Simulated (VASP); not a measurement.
Data:

```
CELL_PARAMETERS angstrom
      3.54025     0.00000     0.00000
      0.00000     3.54025     0.00000
      0.00000     0.00000     3.54025
ATOMIC_POSITIONS crystal
  Fe 0.00000 0.00000 0.00000
  Ni 0.00000 0.50000 0.50000
  Ni 0.50000 0.00000 0.50000
  Ni 0.50000 0.50000 0.00000
```
Starting moments (μB, in the order of the record's atoms Fe Ni Ni Ni): 2.9 0.6 0.6 0.6.

All values below come from PBE GGA, VASP's PBE PAW potentials (set 64) (plane waves; VASP). Numerical set-up: 480 eV cut-off, 12×12×12 Γ-centred mesh, first-order Methfessel-Paxton smearing of 0.10 eV, potentials Fe Ni.

Stress in GPa, positive for a compressed cell; the cube axes lie along x, y and z, and the ions stay on their sites.

| strain | σxx | σyy | σzz |
|---|---|---|---|
| none | 0.42 | 0.42 | 0.42 |
| εzz = +0.5 % | -0.37 | -0.37 | -0.99 |
| εzz = -0.5 % | 1.20 | 1.20 | 1.80 |
| εzz = +1.0 % | -1.09 | -1.09 | -2.35 |
| εzz = -1.0 % | 2.04 | 2.04 | 3.24 |
| εzz = +1.5 % | -1.79 | -1.79 | -3.67 |
| εzz = -1.5 % | 2.90 | 2.90 | 4.73 |
| εzz = +2.0 % | -2.46 | -2.46 | -4.95 |
| εzz = -2.0 % | 3.78 | 3.78 | 6.26 |

**Question.** Fit C11 and C12 to these rows, and predict the stress for εzz = -3.0 %.

**Answer.** Least squares on Δσ_i = −C11 ε_i − C12 (ε_j + ε_k) over all components shown gives C11 = 280 GPa and C12 = 156 GPa, and so σxx, σyy, σzz = 5.11, 5.11, 8.82 GPa. The run gave 5.66, 5.66, 9.40 GPa; the difference holds the non-linear terms and numerical noise.

Left out are shears, moved atoms, failed runs and, from the fit, strains over 2.5 %.

The compound is Ni3Fe in the L1_2 structure. The spin order is the one that the start imposed; others were not tried in this run.
